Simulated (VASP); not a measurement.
Computed with PBE GGA, VASP's PBE PAW potentials (set 64) (plane waves; VASP).

VASP input:

**KPOINTS**
```
Automatic
0
gamma
 9 9 9
0 0 0
```

INCAR:
```
SYSTEM = GaP
PREC = Accurate
ENCUT = 500
EDIFF = 1E-6
NELM = 100
ALGO = Normal
LREAL = .FALSE.
LASPH = .TRUE.
ISMEAR = 0
SIGMA = 0.05
GGA = PE
LMAXMIX = 4
LWAVE = .FALSE.
LCHARG = .FALSE.
IBRION = 2
ISIF = 3
NSW = 40
EDIFFG = -0.02
PSTRESS = 450
```

**POSCAR**
```
GaP
1
    0.0000000000     2.4879426039     2.4879426039
    2.4879426039    -0.0000000000     2.4879426039
    2.4879426039     2.4879426039    -0.0000000000
Ga P
1 1
Direct
  1.0000000000   1.0000000000   1.0000000000
  0.2500000000   0.2500000000   0.2500000000
```

POTCAR, in this order: Ga_d P (PBE.64 set). Program: vasp_std.

Q: Predict the energy per atom (σ→0), without the pV term.

A: 
```yaml
energy per atom (σ→0): -3.977 eV/atom
```

File OSZICAR:
```
...
DAV:   6    -0.801249458153E+01    0.32296E+00   -0.51832E-01  1425   0.180E+01    0.395E+00
DAV:   7    -0.795390757897E+01    0.58587E-01   -0.22368E-01  1158   0.438E+00    0.153E+00
DAV:   8    -0.795307702527E+01    0.83055E-03   -0.20657E-02  1095   0.251E+00    0.427E-01
DAV:   9    -0.795331413678E+01   -0.23711E-03   -0.20406E-03  1147   0.894E-01    0.904E-02
DAV:  10    -0.795328920547E+01    0.24931E-04   -0.13311E-04  1149   0.115E-01    0.484E-02
DAV:  11    -0.795332871114E+01   -0.39506E-04   -0.45825E-05   995   0.560E-02    0.539E-03
DAV:  12    -0.795332927153E+01   -0.56039E-06   -0.17525E-06  1116   0.154E-02
   1 F= 0.69740553E+00 E0= 0.69740553E+00  d E =0.697406E+00
```

The compound is GaP in the zinc blende structure. It was relaxed first under an external pressure of 45 GPa. With PSTRESS set, F and E0 in the last line of OSZICAR include the pV term, so they are enthalpies of the cell.
